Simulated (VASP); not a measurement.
Calculation: PBE GGA, VASP's PBE PAW potentials (set 64) (plane waves; VASP).

VASP input:

**KPOINTS**
```
Automatic mesh
0
Gamma
8 8 8
0 0 0
```

**POSCAR**
```
InP
1
    0.0000000000     2.8572902809     2.8572902809
    2.8572902809     0.0000000000     2.8572902809
    2.8572902809     2.8572902809     0.0000000000
In P
1 1
Direct
  0.0000000000   0.0000000000   0.0000000000
  0.2500000000   0.2500000000   0.2500000000
```

INCAR:
```
SYSTEM  =  InP
PREC  =  Accurate; ENCUT  =  500; LREAL  =  .FALSE.
LASPH  =  .TRUE.
EDIFF  =  1E-6; NELM  =  100; ALGO  =  Normal
LMAXMIX  =  4
ISMEAR  =  0; SIGMA  =  0.05
GGA  =  PE
IBRION  =  2; NSW  =  40; ISIF  =  3
EDIFFG  =  -0.02; PSTRESS  =  200
LWAVE  =  .FALSE.; LCHARG  =  .FALSE.
```

POTCAR, in this order: In_d P (PBE.64 set). Program: vasp_std.

Energy and stress use the plane-wave basis of the starting cell. Unless said otherwise, spin-orbit coupling is left out, though it shifts the bands of the heavy elements here.

Task: What does the run give for the energy per atom (σ→0), volume per atom, band gap (on the k-mesh)?

Result: 
```
Property                          Result
------------------------  --------------
energy per atom (σ→0)     -3.947 eV/atom
band gap (on the k-mesh)         1.44 eV
volume per atom            21.47 Å³/atom
```

### OSZICAR
```
...
   3 F= -.25338428E+01 E0= -.25338428E+01  d E =-.124764E+00
       N       E                     dE             d eps       ncg     rms          rms(c)
DAV:   1    -0.789527459473E+01    0.14582E-01   -0.35752E-02   964   0.459E+00    0.278E-01
DAV:   2    -0.789398949205E+01    0.12851E-02   -0.26385E-03   969   0.150E+00    0.918E-02
DAV:   3    -0.789377704385E+01    0.21245E-03   -0.60361E-04   984   0.657E-01    0.606E-02
DAV:   4    -0.789377797546E+01   -0.93160E-06   -0.34675E-05   799   0.643E-02    0.453E-02
DAV:   5    -0.789377817520E+01   -0.19975E-06   -0.44707E-06   884   0.225E-02
   4 F= -.25340483E+01 E0= -.25340483E+01  d E =-.124970E+00
```

The compound is InP in the zinc blende structure. This run relaxes it under an external pressure of 20 GPa, where real InP has already turned into a denser, metallic rocksalt phase, so the results are for a metastable crystal. The F and E0 in OSZICAR include the pressure–volume term; the energy per atom in the table doesn't. Symmetry was kept, so distortions that lower it aren't found.
